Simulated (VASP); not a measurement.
A convergence study with VASP on CsBr (CsCl type): a few settings are varied, all else stays as given below, so the limit is that of these other settings. The cell's lengths are 1 % over those of the tabulated start and one atom is moved, so it is off equilibrium.

```
CsBr
1.0
    4.33290     0.00000     0.00000
    0.00000     4.33290     0.00000
    0.00000     0.00000     4.33290
Cs Br
1 1
Direct
  0.00000   0.00000   0.00000
  0.51399   0.50000   0.50000
```

All values below come from PBE GGA, VASP's PBE PAW potentials (set 64) (plane waves; VASP). The last row used: 550 eV cut-off, 5×5×5 Γ-centred mesh, Gaussian smearing of 0.050 eV, potentials Cs_sv Br.

```tsv
setting	E (eV/atom)	pressure (GPa)	largest force (eV/Å)	electronic steps
ALGO = Normal, EDIFF = 1E-2	-3.0081	0.75	0.043	8
ALGO = Normal, EDIFF = 1E-3	-3.0083	0.57	0.044	9
ALGO = Normal, EDIFF = 1E-4	-3.0083	0.55	0.045	10
ALGO = Normal, EDIFF = 1E-5	-3.0083	0.59	0.045	11
ALGO = Normal, EDIFF = 1E-6	-3.0083	0.59	0.045	12
ALGO = Normal, EDIFF = 1E-7	-3.0083	0.59	0.045	13
ALGO = Normal, EDIFF = 1E-8	-3.0083	0.59	0.045	15
ALGO = Normal, EDIFF = 1E-9	-3.0083	0.59	0.045	18
ALGO = Fast, EDIFF = 1E-2	-3.0111	2.21	0.044	8
ALGO = Fast, EDIFF = 1E-3	-3.0083	0.58	0.044	10
ALGO = Fast, EDIFF = 1E-4	-3.0084	0.45	0.045	11
ALGO = Fast, EDIFF = 1E-5	-3.0083	0.62	0.045	13
ALGO = Fast, EDIFF = 1E-6	-3.0083	0.60	0.045	14
ALGO = Fast, EDIFF = 1E-7	-3.0083	0.60	0.045	16
ALGO = Fast, EDIFF = 1E-8	-3.0083	0.59	0.045	18
ALGO = Fast, EDIFF = 1E-9	-3.0083	0.59	0.045	21
ALGO = All, EDIFF = 1E-2	-3.0075	0.59	0.052	9
ALGO = All, EDIFF = 1E-3	-3.0083	0.60	0.045	11
ALGO = All, EDIFF = 1E-4	-3.0083	0.59	0.045	12
ALGO = All, EDIFF = 1E-5	-3.0083	0.59	0.045	13
ALGO = All, EDIFF = 1E-6	-3.0083	0.59	0.045	14
ALGO = All, EDIFF = 1E-7	-3.0083	0.59	0.045	16
ALGO = All, EDIFF = 1E-8	-3.0083	0.59	0.045	18
ALGO = All, EDIFF = 1E-9	-3.0083	0.59	0.045	18
```

Left out are rungs that failed or repeat a setting and relaxations that didn't move; long series are thinned to 24 rows.

The compound is CsBr in the CsCl type structure. The cell was not relaxed at this level, it is distorted from the ideal structure.
